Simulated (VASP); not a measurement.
VASP runs on Sn (diamond) share one base input (PBE GGA, plane waves, VASP's PBE PAW potentials (set 64)) and change the settings named in each case.

File KPOINTS:
```
Automatic mesh
0
Gamma
7 7 7
0 0 0
```

### INCAR
```
LWAVE = .False.
GGA = PE   # PBE
SYSTEM = Sn
ISIF = 2
LREAL = .False.
LCHARG = .False.
ENCUT = 400
NELM = 100   # most electronic steps
ALGO = Normal   # blocked Davidson
LMAXMIX = 4
ISMEAR = 0   # Gaussian
PREC = Accurate
SIGMA = 0.05   # width (eV)
EDIFF = 1E-6   # SCF stop (eV)
LASPH = .True.   # aspherical one-centre terms
```

File POSCAR:
```
Sn
3.3144260
  0.0000000000   0.9525803261   1.0000000000
  0.9672253959   0.0000000000   1.0000000000
  0.9672253959   0.9525803261   0.0000000000
Sn
2
Cart
  0.0000000000   0.0000000000   0.0000000000
  0.4931862949   0.4762901631   0.5000000000
```

POTCAR, in this order: Sn_d (PBE.64 set). Program: vasp_std.

| change | irreducible k-points |
|---|---|
| base run | 100 |
| ISYM = -1 | 343 |
| ISYM = 0 | 172 |
| ISYM = 1 | 100 |
| SYMPREC = 1E-3 | 100 |
 Unless said otherwise, spin-orbit coupling is left out, though it shifts the bands of the heavy elements here.

Left out are runs that ran out of time, are held back, or changed the cell or the kind of run, fixed moments of cells without a moment, rows past the twelfth, gaps on odd meshes, pressures of charged cells and columns that move by less than the noise.

The compound is Sn in the diamond structure, grey tin, stable below 13 °C. The cell was not relaxed at this level, it is distorted from the ideal structure.
